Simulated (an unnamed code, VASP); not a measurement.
# Cross-check of MnTeS (1T-MnSTe bilayer, AA) between VASP and the unnamed code, part 2 of 2

Aim: how closely do two programs agree when they are given the same cell, functional and k mesh? The structure shown is the start of the unnamed-code relaxation below; VASP solves that cell, so the two are compared at the walk's first step.

VASP 6.6.1 and the unnamed code.

So far: The structure; the unnamed code: relaxation, PBE with D3(BJ), DFT+U.

## Step 3: VASP: single point, PBE with D3(BJ), DFT+U, start cell

Level of this step: PBE with D3(BJ), DFT+U (Mn d 4 eV), spin-polarised from a ferromagnetic start; plane waves and PAW (Te, Mn_pv, S) (VASP).

The same cell, functional, mesh and smearing now go to VASP, with its own data sets.

Lines of VASP's logs that name or quote its potential files are left out.

INCAR reads:

```
SYSTEM = MnTeS
PREC = Accurate
ENCUT = 400
EDIFF = 1E-06
NELM = 200
ISMEAR = -1
SIGMA = 0.05
LREAL = .FALSE.
ALGO = Normal
GGA = PE
IVDW = 12
NBANDS = 38
ISPIN = 2
MAGMOM = -0.24 -0.38 4.07 3.9 -0.21 -0.23
LDAU = .TRUE.
LDAUTYPE = 2
LDAUL = -1 2 -1
LDAUU = 0 4 0
LDAUJ = 0 0 0
LDAUPRINT = 1
LASPH = .TRUE.
LMAXMIX = 4
LORBIT = 11
LWAVE = .FALSE.
LCHARG = .FALSE.
ISIF = 2
LDIPOL = .TRUE.
IDIPOL = 3
DIPOL = 0.5 0.5 0.502
LVHAR = .TRUE.
GGA_COMPAT = .FALSE.
NELMDL = -8
KPAR = 2
```

POSCAR reads:

```
MnTeS
1.0
    3.5552030000      0.0000000000      0.0000000000
   -1.7776010000      3.0788960000      0.0000000000
    0.0000000000      0.0000000000     48.3723000000
Te Mn S
2 2 2
Direct
    0.6666665333      0.3333334416      0.4103588211
    0.6666665333      0.3333334416      0.5325599568
    0.0000000000      0.0000000000      0.4450416871
    0.0000000000      0.0000000000      0.5672428229
    0.3333331854      0.6666665584      0.4674400432
    0.3333331854      0.6666665584      0.5896411789
```

KPOINTS reads:

```
Automatic mesh
0
Gamma
12 12 1
0 0 0
```

Potentials, in the order of the species: Te, Mn_pv and S (PBE family, release 64).

Launch:

```console
$ mpirun -np 2 vasp_std
```

Numbers of over 12 decimals in the logs are rounded to 6 here.

Output:

```text
[banner, memory and clock lines left out]
running    2 mpi-ranks, on    1 nodes
 distrk:  each k-point on    1 cores,    2 groups
 distr:  one band on    1 cores,    1 groups

 POSCAR found type information on POSCAR TeMnS
 POSCAR found :  3 types and       6 ions
 LDA part: xc-table for (Slater+PW92), standard interpolation
 POSCAR, INCAR and KPOINTS ok, starting setup
 FFT: planning ... GRIDC
 FFT: planning ... GRID_SOFT
 FFT: planning ... GRID
 WAVECAR not read
 entering main loop
       N       E                     dE             d eps       ncg     rms          rms(c)
DAV:   1     0.316193975323E+03    0.31619E+03   -0.20393E+04  3496   0.807E+02
DAV:   2     0.319232121956E+01   -0.31300E+03   -0.29947E+03  3632   0.227E+02
DAV:   3    -0.303780614562E+02   -0.33570E+02   -0.32890E+02  3650   0.693E+01
DAV:   4    -0.315493502044E+02   -0.11713E+01   -0.11687E+01  3668   0.145E+01
DAV:   5    -0.315835328682E+02   -0.34183E-01   -0.34179E-01  4050   0.247E+00
DAV:   6    -0.315843074057E+02   -0.77454E-03   -0.77451E-03  3768   0.378E-01
DAV:   7    -0.315843415311E+02   -0.34125E-04   -0.34125E-04  4106   0.741E-02
DAV:   8    -0.315843430766E+02   -0.15455E-05   -0.15453E-05  3282   0.141E-02    0.235E+01
DAV:   9    -0.335292781770E+02   -0.19449E+01   -0.42611E+01  3514   0.682E+01    0.338E+01
DAV:  10    -0.289555557927E+02    0.45737E+01   -0.16954E+01  3432   0.410E+01    0.107E+01
DAV:  11    -0.293635144771E+02   -0.40796E+00   -0.25752E+00  3588   0.858E+00    0.666E+00
DAV:  12    -0.306215020525E+02   -0.12580E+01   -0.14112E+01  4002   0.159E+01    0.130E+01
DAV:  13    -0.292436715725E+02    0.13778E+01   -0.92661E+00  3768   0.966E+00    0.389E+00
DAV:  14    -0.292967452366E+02   -0.53074E-01   -0.60900E-01  3706   0.330E+00    0.282E+00
[...]
DAV:  40    -0.295692330731E+02   -0.21021E-04   -0.23014E-07  2296   0.113E-03    0.560E-04
DAV:  41    -0.295692419161E+02   -0.88431E-05   -0.38591E-08  2208   0.666E-04    0.615E-04
DAV:  42    -0.295692551345E+02   -0.13218E-04   -0.48369E-08  1998   0.727E-04    0.264E-04
DAV:  43    -0.295692622859E+02   -0.71514E-05   -0.61918E-08  2208   0.491E-04    0.232E-04
DAV:  44    -0.295692640437E+02   -0.17577E-05   -0.10559E-08  2120   0.324E-04    0.142E-04
DAV:  45    -0.295692651391E+02   -0.10955E-05   -0.44274E-09  2012   0.151E-04    0.116E-04
DAV:  46    -0.295692666869E+02   -0.15478E-05   -0.78068E-09  1970   0.208E-04    0.720E-05
DAV:  47    -0.295692672449E+02   -0.55798E-06   -0.33136E-09  2020   0.124E-04
   1 F= -.31365730E+02 E0= -.31352726E+02  d E =-.260078E-01  mag=     6.4955
```

Parts of OUTCAR (step 3):

```text
ion  position               nearest neighbor table
   1  0.667  0.333  0.410-   3 2.65   3 2.65   3 2.65
   2  0.667  0.333  0.533-   4 2.65   4 2.65   4 2.65
   3  0.000  0.000  0.445-   5 2.32   5 2.32   5 2.32   1 2.65   1 2.65   1 2.65
   4  0.000  0.000  0.567-   6 2.32   6 2.32   6 2.32   2 2.65   2 2.65   2 2.65
   5  0.333  0.667  0.467-   3 2.32   3 2.32   3 2.32
   6  0.333  0.667  0.590-   4 2.32   4 2.32   4 2.32

  LATTYP: Found a hexagonal cell.
 ALAT       =     3.5552030000
 C/A-ratio  =    13.6060585007

 Subroutine GETGRP returns: Found  6 space group operations
 (whereof  6 operations were pure point group operations)

The static configuration has the point symmetry C_3v.

 Found     19 irreducible k-points:

   k-points           NKPTS =     19   k-points in BZ     NKDIM =     19   number of bands    NBANDS=     38

   dimension x,y,z NGX =    24 NGY =   24 NGZ =  320
   dimension x,y,z NGXF=    48 NGYF=   48 NGZF=  640

   ENCUT  =  400.0 eV  29.40 Ry    5.42 a.u.   5.80  5.80 78.88*2*pi/ulx,y,z

   NELECT =      50.0000    total number of electrons

 k-points in reciprocal lattice and weights: Automatic mesh
   0.00000000  0.00000000  0.00000000       0.007
   0.08333333  0.00000000  0.00000000       0.042
   0.16666667  0.00000000  0.00000000       0.042
   0.25000000  0.00000000  0.00000000       0.042
   0.33333333  0.00000000  0.00000000       0.042
   0.41666667  0.00000000  0.00000000       0.042
   0.50000000  0.00000000  0.00000000       0.021
   0.08333333  0.08333333  0.00000000       0.042
   0.16666667  0.08333333  0.00000000       0.083
[...]
0.33333333  0.25000000  0.00000000       0.083
   0.33333333  0.33333333  0.00000000       0.014

atom =   3  type =  2  l = 2

 onsite density matrix

spin component  1

  0.8846 -0.0000 -0.0000  0.0589  0.0000
 -0.0000  0.8389 -0.0000  0.0000  0.0589
 -0.0000 -0.0000  0.9210 -0.0000 -0.0000
  0.0589  0.0000 -0.0000  0.8389  0.0000
  0.0000  0.0589 -0.0000  0.0000  0.8846

spin component  2

  0.1112  0.0000 -0.0000 -0.0906  0.0000
  0.0000  0.1773  0.0000  0.0000 -0.0906
 -0.0000  0.0000  0.0532  0.0000 -0.0000
 -0.0906  0.0000  0.0000  0.1773 -0.0000
  0.0000 -0.0906 -0.0000 -0.0000  0.1112

 occupancies and eigenvectors

  o =  0.0478  v =  0.0000  0.0000  0.0000  0.0000  0.0000 -0.5112  0.4480 -0.0000 -0.3577  0.6404      0.0000  0.0000  0.0000  0.0000  0.0000  0.0000  0.0000  0.0000  0.0000  0.0000
  o =  0.0478  v =  0.0000  0.0000  0.0000  0.0000  0.0000 -0.6404 -0.3577 -0.0000 -0.4480 -0.5112      0.0000  0.0000  0.0000  0.0000  0.0000  0.0000  0.0000  0.0000  0.0000  0.0000
  o =  0.0532  v =  0.0000  0.0000  0.0000  0.0000  0.0000  0.0000  0.0000 -1.0000  0.0000  0.0000      0.0000  0.0000  0.0000  0.0000  0.0000  0.0000  0.0000  0.0000  0.0000  0.0000
  o =  0.2407  v =  0.0000  0.0000  0.0000  0.0000  0.0000  0.3577  0.6404 -0.0000 -0.5112 -0.4480      0.0000  0.0000  0.0000  0.0000  0.0000  0.0000  0.0000  0.0000  0.0000  0.0000
  o =  0.2407  v =  0.0000  0.0000  0.0000  0.0000  0.0000 -0.4480  0.5112  0.0000  0.6404 -0.3577      0.0000  0.0000  0.0000  0.0000  0.0000  0.0000  0.0000  0.0000  0.0000  0.0000
  o =  0.7986  v =  0.3525  0.6448  0.0000 -0.5147 -0.4416  0.0000  0.0000  0.0000  0.0000  0.0000      0.0000  0.0000  0.0000  0.0000  0.0000  0.0000  0.0000  0.0000  0.0000  0.0000
  o =  0.7986  v =  0.4416 -0.5147  0.0000 -0.6448  0.3525  0.0000  0.0000  0.0000  0.0000  0.0000      0.0000  0.0000  0.0000  0.0000  0.0000  0.0000  0.0000  0.0000  0.0000  0.0000
  o =  0.9210  v = -0.0000 -0.0000 -1.0000 -0.0000 -0.0000  0.0000  0.0000  0.0000  0.0000  0.0000      0.0000  0.0000  0.0000  0.0000  0.0000  0.0000  0.0000  0.0000  0.0000  0.0000
  o =  0.9249  v =  0.5147 -0.4416 -0.0000  0.3525 -0.6448  0.0000  0.0000  0.0000  0.0000  0.0000      0.0000  0.0000  0.0000  0.0000  0.0000  0.0000  0.0000  0.0000  0.0000  0.0000
  o =  0.9249  v =  0.6448  0.3525 -0.0000  0.4416  0.5147  0.0000  0.0000  0.0000  0.0000  0.0000      0.0000  0.0000  0.0000  0.0000  0.0000  0.0000  0.0000  0.0000  0.0000  0.0000

atom =   4  type =  2  l = 2

 onsite density matrix

spin component  1

  0.8819 -0.0000 -0.0000  0.0647  0.0000
 -0.0000  0.8315 -0.0000  0.0000  0.0647
 -0.0000 -0.0000  0.9263 -0.0000 -0.0000
  0.0647  0.0000 -0.0000  0.8315  0.0000
  0.0000  0.0647 -0.0000  0.0000  0.8819

spin component  2

  0.1145  0.0000 -0.0000 -0.0936  0.0000
  0.0000  0.1795  0.0000  0.0000 -0.0936
 -0.0000  0.0000  0.0530  0.0000 -0.0000
 -0.0936  0.0000  0.0000  0.1795 -0.0000
  0.0000 -0.0936 -0.0000 -0.0000  0.1145

 occupancies and eigenvectors

[...]
o =  0.0530  v =  0.0000  0.0000  0.0000  0.0000  0.0000  0.0000  0.0000 -1.0000  0.0000  0.0000      0.0000  0.0000  0.0000  0.0000  0.0000  0.0000  0.0000  0.0000  0.0000  0.0000
  o =  0.2460  v =  0.0000  0.0000  0.0000  0.0000  0.0000  0.3616  0.6369 -0.0000 -0.5084 -0.4530      0.0000  0.0000  0.0000  0.0000  0.0000  0.0000  0.0000  0.0000  0.0000  0.0000
  o =  0.2460  v =  0.0000  0.0000  0.0000  0.0000  0.0000 -0.4530  0.5084  0.0000  0.6369 -0.3616      0.0000  0.0000  0.0000  0.0000  0.0000  0.0000  0.0000  0.0000  0.0000  0.0000
  o =  0.7873  v = -0.3521 -0.6451 -0.0000  0.5150  0.4411  0.0000  0.0000  0.0000  0.0000  0.0000      0.0000  0.0000  0.0000  0.0000  0.0000  0.0000  0.0000  0.0000  0.0000  0.0000
  o =  0.7873  v =  0.4411 -0.5150  0.0000 -0.6451  0.3521  0.0000  0.0000  0.0000  0.0000  0.0000      0.0000  0.0000  0.0000  0.0000  0.0000  0.0000  0.0000  0.0000  0.0000  0.0000
  o =  0.9261  v = -0.5153  0.4409 -0.0004 -0.3524  0.6449  0.0000  0.0000  0.0000  0.0000  0.0000      0.0000  0.0000  0.0000  0.0000  0.0000  0.0000  0.0000  0.0000  0.0000  0.0000
  o =  0.9261  v =  0.6449  0.3524  0.0008  0.4409  0.5153  0.0000  0.0000  0.0000  0.0000  0.0000      0.0000  0.0000  0.0000  0.0000  0.0000  0.0000  0.0000  0.0000  0.0000  0.0000
  o =  0.9263  v = -0.0008 -0.0001  1.0000 -0.0005 -0.0002  0.0000  0.0000  0.0000  0.0000  0.0000      0.0000  0.0000  0.0000  0.0000  0.0000  0.0000  0.0000  0.0000  0.0000  0.0000

 dipolmoment           0.000000      0.000000      0.067734 electrons x Angstroem

 average (electrostatic) potential at core
       1 -96.8916       2 -96.9454       3 -77.6538       4 -77.6109       5 -93.8337
       6 -93.6778

 E-fermi :  -2.4059

 spin component 1
 k-point     1 :       0.0000    0.0000    0.0000
  band No.  band energies     occupation
    ...
     19      -6.7754      1.00000
     20      -6.7754      1.00000
     21      -5.8552      1.00000
     22      -5.4255      1.00000
     23      -3.5037      1.00000
     24      -2.3962      0.45169
     25      -2.1755      0.00987
     26      -2.1755      0.00987
     27      -1.9917      0.00025
     28      -1.9917      0.00025
    ...

 k-point     2 :       0.0833    0.0000    0.0000
  band No.  band energies     occupation
    ...
     20      -6.7903      1.00000
     21      -5.8291      1.00000
     22      -5.3688      1.00000
     23      -3.4758      1.00000
     24      -2.6852      0.99626
     25      -2.3977      0.45933
     26      -2.3055      0.11834
     27      -2.2254      0.02632
     28      -2.1222      0.00342
     29      -0.8477      0.00000
    ...

 k-point     3 :       0.1667    0.0000    0.0000
  band No.  band energies     occupation
    ...
     23      -3.6751      1.00000
     24      -3.5637      1.00000
     25      -3.0066      0.99999
     26      -2.6670      0.99464
     27      -2.4860      0.83238
     28      -2.3487      0.24163
     29      -1.8470      0.00001
     30      -1.7528      0.00000
     31      -0.6050      0.00000
     32      -0.4582      0.00000
    ...

 k-point     4 :       0.2500    0.0000    0.0000
  band No.  band energies     occupation
    ...
     25      -3.4341      1.00000
     26      -3.1683      1.00000
     27      -2.9917      0.99999
     28      -2.9838      0.99999
     29      -2.5631      0.95868
     30      -1.7838      0.00000
     31      -0.8504      0.00000
     32      -0.6587      0.00000
     33       2.5275      0.00000
     34       2.8316      0.00000
    ...

 k-point     5 :       0.3333    0.0000    0.0000
  band No.  band energies     occupation
    ...
     24      -5.0878      1.00000
     25      -4.1192      1.00000
     26      -3.6835      1.00000
     27      -3.5739      1.00000
     28      -3.5116      1.00000
     29      -2.2834      0.07948
     30      -1.6942      0.00000
     31      -1.0319      0.00000
     32      -0.8092      0.00000
     33       2.2314      0.00000
    ...

 k-point     6 :       0.4167    0.0000    0.0000
  band No.  band energies     occupation
    ...
     24      -5.7053      1.00000
     25      -4.4454      1.00000
     26      -4.0856      1.00000
     27      -3.9165      1.00000
     28      -3.8122      1.00000
     29      -1.9979      0.00029
     30      -1.6361      0.00000
     31      -1.1414      0.00000
     32      -0.9020      0.00000
     33       1.8024      0.00000
    ...

 Edisp (eV)   -1.79646

  Total       5.84035     5.84035     6.08094     0.00000     0.00000    -0.00000
  in kB      17.67232    17.67232    18.40031     0.00000     0.00000    -0.00000
  external pressure =       17.91 kB  Pullay stress =        0.00 kB

  energy-cutoff  :      400.00
  volume of cell :      529.49
      direct lattice vectors                 reciprocal lattice vectors
     3.555203000  0.000000000  0.000000000     0.281277890  0.162395826  0.000000000
    -1.777601000  3.078896000  0.000000000     0.000000000  0.324791744  0.000000000
     0.000000000  0.000000000 48.372300000     0.000000000  0.000000000  0.020672988

 POSITION                                       TOTAL-FORCE (eV/Angst)
 -----------------------------------------------------------------------------------
      1.77760      1.02630     19.85000        -0.000000     -0.000000     -1.373696
      1.77760      1.02630     25.76115        -0.000000     -0.000000     -1.386928
      0.00000      0.00000     21.52769        -0.000000      0.000000      0.188109
      0.00000      0.00000     27.43884         0.000000      0.000000      0.175816
     -0.00000      2.05260     22.61115         0.000000      0.000000      1.334110
     -0.00000      2.05260     28.52230         0.000000      0.000000      1.062589
 -----------------------------------------------------------------------------------
    total drift:                                0.000626      0.000127     -0.002997

  FREE ENERGIE OF THE ION-ELECTRON SYSTEM (eV)
  ---------------------------------------------------
  free  energy   TOTEN  =       -31.3657299775 eV

  energy  without entropy=      -31.3397221811  energy(sigma->0) =      -31.35272608

 vacuum level on the upper side and lower side of the slab         3.395         2.275

 total charge
# of ion       s       p       d       tot
------------------------------------------
    1        1.400   1.963   0.046   3.409
    2        1.409   1.938   0.047   3.394
    3        0.313   6.330   4.973  11.617
    4        0.315   6.332   4.969  11.616
    5        1.353   2.388   0.000   3.741
    6        1.352   2.381   0.000   3.733
--------------------------------------------------
tot          6.144  21.332  10.035  37.511

 magnetization (x)
# of ion       s       p       d       tot
------------------------------------------
    1       -0.003  -0.293   0.003  -0.293
    2       -0.001  -0.337   0.002  -0.336
    3        0.041   0.052   3.731   3.824
    4        0.042   0.052   3.705   3.799
    5        0.002  -0.166   0.000  -0.164
    6        0.001  -0.174   0.000  -0.173
--------------------------------------------------
tot          0.082  -0.868   7.442   6.656

[... 6 further parts left out ...]
```

The magnetic state follows from one typed start and may not be the lowest.

## Step 4: Side by side

Known differences besides the potentials themselves: VASP starts from the moments at which the unnamed code ended; U acts on the PAW sphere in VASP and on atomic orbitals in the unnamed code, so only states and trends compare; the unnamed code cuts the interaction across the vacuum, VASP repeats the sheet with a dipole correction (LDIPOL); the data sets hold 74 valence electrons in the unnamed code (on its default PAW (the set named soft_2) files) and 50 in VASP; the cutoff is 420 eV in the unnamed code and 400 eV in VASP. Total energies have different zeros and are not compared.

Forces (eV/Å; atoms numbered as in POSCAR):

```csv
atom,"unnamed code x, y, z","VASP x, y, z"
Te1,"0.000, 0.000, -1.403","0.000, 0.000, -1.374"
Te2,"0.000, 0.000, -1.416","0.000, 0.000, -1.387"
Mn3,"0.000, 0.000, 0.189","0.000, 0.000, 0.188"
Mn4,"0.000, 0.000, 0.168","0.000, 0.000, 0.176"
S5,"0.000, 0.000, 1.372","0.000, 0.000, 1.334"
S6,"0.000, 0.000, 1.089","0.000, 0.000, 1.063"
```

The forces differ by 15 meV/Å r.m.s., which is 2.4 % of the r.m.s. force of 0.614 eV/Å (both taken over all components). Moments aren't recorded for both runs of this pair, so they may hold unlike magnetic states. Where the cell holds vacuum, a pressure given here is an average over it and none of the material.

## Step 5: Outcome

| Property | Result |
| --- | --- |
| r.m.s. force difference (single point, PBE with D3(BJ), DFT+U, start cell) | 2.4 % of the r.m.s. force |

What this shows: The r.m.s. force difference is 2.4 % of the r.m.s. force (single point, PBE with D3(BJ), DFT+U, start cell). The data sets hold unlike numbers of valence electrons (74 in the unnamed code and 50 in VASP), so part of the differences may come from the potentials. How closely two codes agree says nothing of how well the functional describes the real material.

[Lines on the potential files, build, host, timing and source positions are cut from VASP's logs without a mark.]

[Logs are printed without paths, hosts, clocks, repeated set-up lines and the standing remarks that a program may print on its own settings, such as how far it seeks lower states.]

[Hosts, paths, dates, database ids (printed as entryN), source tags and the programs' standing remarks are cut or masked in the printed files.]

[VASP runs that did not converge can be left out without a line of their own.]
